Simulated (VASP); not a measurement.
# NaPt2 (P6/mmm) in VASP: notebook

NaPt2 is run at these levels: r2SCAN; tasks: single point, relaxation of cell and atoms.

Program: VASP 6.6.1. These are calculated values, not measurements. Logs are shortened: lines on timing, memory, paths and dates and some standing lists are left out, and cuts for length are marked.

## 1. The cell of the first run

Symmetry: P6/mmm, No. 191, hexagonal system. Conventional cell: a = 3.786 Å, b = 3.786 Å, c = 4.088 Å, α = 90.00°, β = 90.00°, γ = 120.00°. Within 3.9 Å of Na (site symmetry 6/mmm) lie 12 Pt at 2.99 Å and 6 Na at 3.79 Å. Within 3.0 Å of Pt (site symmetry -6m2) lie 3 Pt at 2.19 Å and 6 Na at 2.99 Å.

## 2. Single point, r2SCAN

File POSCAR:

```
NaPt2
1.0
    3.7861011784      0.0000000000      0.0000000000
   -1.8930505892      3.2788598018      0.0000000000
    0.0000000000      0.0000000000      4.0879829999
Na Pt
1 2
Direct
    0.0000000000      0.0000000000      0.0000000000
    0.3333333333      0.6666666667      0.5000000000
    0.6666666667      0.3333333333      0.5000000000
```

File INCAR.step1:

```
SYSTEM = NaPt2
  PREC = Accurate
  ENCUT = 520
  ISMEAR = 0
  SIGMA = 0.1
  LREAL = .False.
  LASPH = .True.
  NELM = 60
  NBANDS = 20
  GGA = PE
  ALGO = Normal
  EDIFF = 1E-4
  LWAVE = .True.
  LCHARG = .False.
```

File INCAR.step2:

```
SYSTEM = NaPt2
  PREC = Accurate
  ENCUT = 520
  EDIFF = 1E-6
  ISMEAR = 0
  SIGMA = 0.1
  LREAL = .False.
  LASPH = .True.
  NELM = 60
  ALGO = Normal
  ISIF = 2
  LWAVE = .False.
  LCHARG = .False.
  METAGGA = R2SCAN
  LMIXTAU = .True.
  NBANDS = 20
  ISTART = 1
```

File KPOINTS:

```
regular mesh
0
Gamma
  6 6 4
  0 0 0
```

Potentials or basis: VASP PAW PBE potentials, release 64 (Na_pv, Pt).

Command:

```sh
$ cat potpaw_PBE.64/Na_pv/POTCAR potpaw_PBE.64/Pt/POTCAR > POTCAR
$ cp INCAR.step1 INCAR
$ mpirun -np 1 vasp_std > vasp.out
$ cp INCAR.step2 INCAR
$ mpirun -np 1 vasp_std > vasp.out
```

OUTCAR:

```text
SYSTEM = NaPt2
   PREC = Accurate
   ENCUT = 520
   EDIFF = 1E-6
   ISMEAR = 0
   LREAL = .False.
   LASPH = .True.
   NELM = 60
   ISIF = 2
   METAGGA = R2SCAN
   ISTART = 1

 ion  position               nearest neighbor table
   1  0.000  0.000  0.000-   2 2.99   3 2.99   2 2.99   3 2.99   3 2.99   3 2.99   2 2.99   2 2.99
                             3 2.99   3 2.99   2 2.99   2 2.99
   2  0.333  0.667  0.500-   3 2.19   3 2.19   3 2.19   1 2.99   1 2.99   1 2.99   1 2.99   1 2.99
                             1 2.99
   3  0.667  0.333  0.500-   2 2.19   2 2.19   2 2.19   1 2.99   1 2.99   1 2.99   1 2.99   1 2.99
                             1 2.99

  LATTYP: Found a hexagonal cell.
 ALAT       =     3.7861011784
 C/A-ratio  =     1.0797342193

  Lattice vectors:

 A1 = (   3.7861011784,   0.0000000000,   0.0000000000)
 A2 = (  -1.8930505892,   3.2788598018,   0.0000000000)
 A3 = (   0.0000000000,   0.0000000000,   4.0879829999)

Analysis of symmetry for initial positions (statically):
=====================================================================
 Subroutine PRICEL returns:
 Original cell was already a primitive cell.

 Routine SETGRP: Setting up the symmetry group for a
 hexagonal supercell.

 Subroutine GETGRP returns: Found 24 space group operations
 (whereof 24 operations were pure point group operations)
 out of a pool of 24 trial point group operations.

The static configuration has the point symmetry D_6h.

Analysis of symmetry for dynamics (positions and initial velocities):
=====================================================================
 Subroutine PRICEL returns:
 Original cell was already a primitive cell.

 Routine SETGRP: Setting up the symmetry group for a
 hexagonal supercell.

 Subroutine GETGRP returns: Found 24 space group operations
 (whereof 24 operations were pure point group operations)
 out of a pool of 24 trial point group operations.

The dynamic configuration has the point symmetry D_6h.

 Subroutine INISYM returns: Found 24 space group operations
 (whereof 24 operations are pure point group operations),
 and found     1 'primitive' translations

----------------------------------------------------------------------------------------

                                     Primitive cell

  volume of cell :      50.7486

  direct lattice vectors                    reciprocal lattice vectors
     3.786101178  0.000000000  0.000000000     0.264123950  0.152492034  0.000000000
    -1.893050589  3.278859802  0.000000000     0.000000000  0.304984068  0.000000000
     0.000000000  0.000000000  4.087983000     0.000000000  0.000000000  0.244619413

  length of vectors
     3.786101178  3.786101178  4.087983000     0.304984068  0.304984068  0.244619413

  position of ions in fractional coordinates (direct lattice)
     0.000000000  0.000000000  0.000000000
     0.333333333  0.666666667  0.500000000
     0.666666667  0.333333333  0.500000000

  ion indices of the primitive-cell ions
   primitive index   ion index
                 1           1
                 2           2
                 3           3

----------------------------------------------------------------------------------------

 KPOINTS: regular mesh

Automatic generation of k-mesh.
 Grid dimensions read from file:
 generate k-points for:    6    6    4

 Generating k-lattice:

  Cartesian coordinates                     Fractional coordinates (reciprocal lattice)
     0.044020658  0.025415339  0.000000000     0.166666667  0.000000000  0.000000000
     0.000000000  0.050830678  0.000000000     0.000000000  0.166666667  0.000000000
     0.000000000  0.000000000  0.061154853     0.000000000  0.000000000  0.250000000

  Length of vectors
     0.050830678  0.050830678  0.061154853

  Shift w.r.t. Gamma in fractional coordinates (k-lattice)
     0.000000000  0.000000000  0.000000000

 Subroutine IBZKPT returns following result:
 ===========================================

 Found     21 irreducible k-points:

 Following reciprocal coordinates:
            Coordinates               Weight
  0.000000  0.000000  0.000000      1.000000
  0.166667 -0.000000  0.000000      6.000000
  0.333333  0.000000  0.000000      6.000000
  0.500000  0.000000  0.000000      3.000000
  0.166667  0.166667  0.000000      6.000000
  0.333333  0.166667  0.000000     12.000000
[... 13 lines left out ...]
  0.333333  0.166667  0.500000     12.000000
  0.333333  0.333333  0.500000      2.000000
   k-points           NKPTS =     21   k-points in BZ     NKDIM =     21   number of bands    NBANDS=     20
   number of dos      NEDOS =    301   number of ions     NIONS =      3
   total plane-waves  NPLWV =  23520
   dimension x,y,z NGX =    28 NGY =   28 NGZ =   30
   dimension x,y,z NGXF=    56 NGYF=   56 NGZF=   60
   ions per type =               1   2
   NGX,Y,Z   is equivalent  to a cutoff of  12.29, 12.29, 12.20 a.u.
   NGXF,Y,Z  is equivalent  to a cutoff of  24.59, 24.59, 24.40 a.u.
 SYSTEM =  NaPt2
   PREC   = accura    normal or accurate (medium, high low for compatibility)
   ISTART =      1    job   : 0-new  1-cont  2-samecut
   ICHARG =      0    charge: 1-file 2-atom 10-const
   ISPIN  =      1    spin polarized calculation?
   LNONCOLLINEAR =      F non collinear calculations
   LSORBIT =      F    spin-orbit coupling
   LASPH  =      T    aspherical Exc in radial PAW
   ENCUT  =  520.0 eV  38.22 Ry    6.18 a.u.   7.04  7.04  7.60*2*pi/ulx,y,z
   NELM   =     60;   NELMIN=  2; NELMDL=  0     # of ELM steps
   EDIFF  = 0.1E-05   stopping-criterion for ELM
   LREAL  =      F    real-space projection
   EDIFFG = 0.1E-04   stopping-criterion for IOM
   NSW    =      0    number of steps for IOM
   IBRION =     -1    ionic relax: 0-MD 1-quasi-New 2-CG
   NFREE  =      0    steps in history (QN), initial steepest desc. (CG)
   ISIF   =      2    stress and relaxation
   ISYM   =      2    0-nonsym 1-usesym 2-fastsym
   POTIM  = 0.5000    time-step for ionic-motion
   TEBEG  =    0.0;   TEEND  =   0.0 temperature during run
   PSTRESS=    0.0 pullay stress
   NELECT =      27.0000    total number of electrons
   NUPDOWN=      -1.0000    fix difference up-down
   EMIN   =  10.00;   EMAX   =-10.00  energy-range for DOS
   EFERMI =   0.00;   METHOD = LEGACY
   ISMEAR =     0;   SIGMA  =   0.10  broadening in eV -4-tet -1-fermi 0-gaus
   EFERMI_NEDOS =   21; number of points for ismear=-14 and -15
   IALGO  =     38    algorithm
   IMIX   =      4    mixing-type and parameters
     AMIX     =   0.40;   BMIX     =  1.00
     AMIX_MAG =   1.60;   BMIX_MAG =  1.00
  volume/ion in A,a.u.               =      16.92       114.16
  Fermi-wavevector in a.u.,A,eV,Ry     =   1.326543  2.506803 23.942398  1.759717
  Thomas-Fermi vector in A             =   2.455922
   LORBIT       =      0    0 simple, 1 ext, 2 COOP (PROOUT), +10 PAW based schemes
   METAGGA = R2SCAN    functional components
   LHFCALC =     F    Hartree Fock is set to
   AEXX    =    0.0000 exact exchange contribution
   IVDW    =     0    specifies the selected vdW correction
   LEPSILON=     F    determine dielectric tensor
   LRPA    =     F    only Hartree local field effects (RPA)
 non-spin polarized calculation
 Gauss-broadening in eV      SIGMA  =   0.10
  energy-cutoff  :      520.00
  volume of cell :       50.75
 maximum number of plane-waves:      1383
   NGX = 15   NGY = 15   NGZ = 15

 number of electron      26.9999979 magnetization

 Free energy of the ion-electron system (eV)
  ---------------------------------------------------
  ext. energy  EPLUGINS =         0.00000000
  ---------------------------------------------------
  free energy    TOTEN  =      -103.38803263 eV

  energy without entropy =     -103.36491457  energy(sigma->0) =     -103.37647360

 E-fermi :   6.8837     XC(G=0): -12.0746

 val. band max:        6.8350295853   @ k =   0.3333   0.3333   0.2500
 cond. band min:       6.9354988020   @ k =   0.3333   0.1667   0.5000
 fundamental gap:      0.1004692167
 Fermi energy:         6.8837423061

 k-point     1 :       0.0000    0.0000    0.0000
  band No.  band energies     occupation
      1     -17.1436      2.00000
      2     -17.1377      2.00000
      3     -17.1374      2.00000
      4      -2.2285      2.00000
      5       1.1243      2.00000
      6       1.5288      2.00000
[... 12 lines left out ...]
     19      17.9109      0.00000
     20      20.0676      0.00000

 k-point     2 :       0.1667   -0.0000    0.0000
  band No.  band energies     occupation
      1     -17.1453      2.00000
      2     -17.1435      2.00000
      3     -17.1391      2.00000
      4      -1.7181      2.00000
      5       0.6136      2.00000
      6       0.9381      2.00000
[... 12 lines left out ...]
     19      18.0768      0.00000
     20      20.7377      0.00000

 k-point     3 :       0.3333    0.0000    0.0000
  band No.  band energies     occupation
      1     -17.1606      2.00000
      2     -17.1434      2.00000
      3     -17.1422      2.00000
      4      -0.9487      2.00000
      5      -0.1564      2.00000
      6       0.0246      2.00000
[... 12 lines left out ...]
     19      17.9959      0.00000
     20      19.8654      0.00000

 k-point     4 :       0.5000    0.0000    0.0000
  band No.  band energies     occupation
      1     -17.1681      2.00000
      2     -17.1437      2.00000
      3     -17.1434      2.00000
      4      -1.3141      2.00000
      5      -0.2946      2.00000
      6       0.5730      2.00000
[... 360 lines left out ...]
 k-point    20 :       0.3333    0.1667    0.5000
  band No.  band energies     occupation
      1     -17.1604      2.00000
      2     -17.1527      2.00000
      3     -17.1485      2.00000
      4      -1.5593      2.00000
      5       0.1684      2.00000
      6       0.4041      2.00000
[... 12 lines left out ...]
     19      15.8404      0.00000
     20      20.9689      0.00000

 k-point    21 :       0.3333    0.3333    0.5000
  band No.  band energies     occupation
      1     -17.1567      2.00000
      2     -17.1563      2.00000
      3     -17.1519      2.00000
      4      -1.9329      2.00000
      5       0.1615      2.00000
      6       0.5200      2.00000
[... 12 lines left out ...]
     19      14.9794      0.00000
     20      22.6699      0.00000

------------------------ aborting loop because EDIFF is reached ----------------------------------------

  FORCE on cell =-STRESS in cart. coord.  units (eV):
  Direction    XX          YY          ZZ          XY          YZ          ZX
  --------------------------------------------------------------------------------------
  -------------------------------------------------------------------------------------
  Total       27.3609211     27.3609211      3.1972118      0.0000000      0.0000000      0.0000000
  in kB      863.8078595    863.8078595    100.9387331      0.0000000      0.0000000      0.0000000
  external PRESSURE =     609.5181507 kB  Pullay stress =       0.0000000 kB

 VOLUME and BASIS-vectors are now :
 -----------------------------------------------------------------------------
  energy-cutoff  :      520.00
  volume of cell :       50.75
      direct lattice vectors                 reciprocal lattice vectors
     3.786101178  0.000000000  0.000000000     0.264123950  0.152492034  0.000000000
    -1.893050589  3.278859802  0.000000000     0.000000000  0.304984068  0.000000000
     0.000000000  0.000000000  4.087983000     0.000000000  0.000000000  0.244619413

 POSITION                                       TOTAL-FORCE (eV/Angst)
 -----------------------------------------------------------------------------------
      0.00000      0.00000      0.00000        -0.000000      0.000000      0.000000
     -0.00000      2.18591      2.04399         0.000000      0.000000      0.000000
      1.89305      1.09295      2.04399        -0.000000      0.000000     -0.000000
 -----------------------------------------------------------------------------------
    total drift:                               -0.000000      0.000000     -0.000000

  FREE ENERGIE OF THE ION-ELECTRON SYSTEM (eV)
  ---------------------------------------------------
  free  energy   TOTEN  =      -103.3880326341 eV

  energy  without entropy=     -103.3649145657  energy(sigma->0) =     -103.37647360
```

Wall time 1.9 min (1 thread of Oxide Virtual Turin-like, shared host); peak memory 0.14 GiB.

What came out:

| Item | Value |
| --- | --- |
| Free energy | -103.3880 eV |
| Pressure | 61.0 GPa |
| Band gap on the k mesh | zero (an odd number of electrons rules out a gap without spin polarisation) |

Stress tensor (GPa, compression positive):
```
86.38  0.00  0.00
 0.00 86.38  0.00
 0.00  0.00 10.09
```

Caveat: the k points lie up to 0.38 Å⁻¹ apart, too coarse for converged energies and pressures of a metal; the PAW data sets were made with another functional, which shifts forces and pressure a little; spin-orbit coupling is left out, which moves the levels of the heavy elements.

[end of part 1 of 2]

The gap in the log of VASP goes by the Fermi energy; the results here count the filled bands.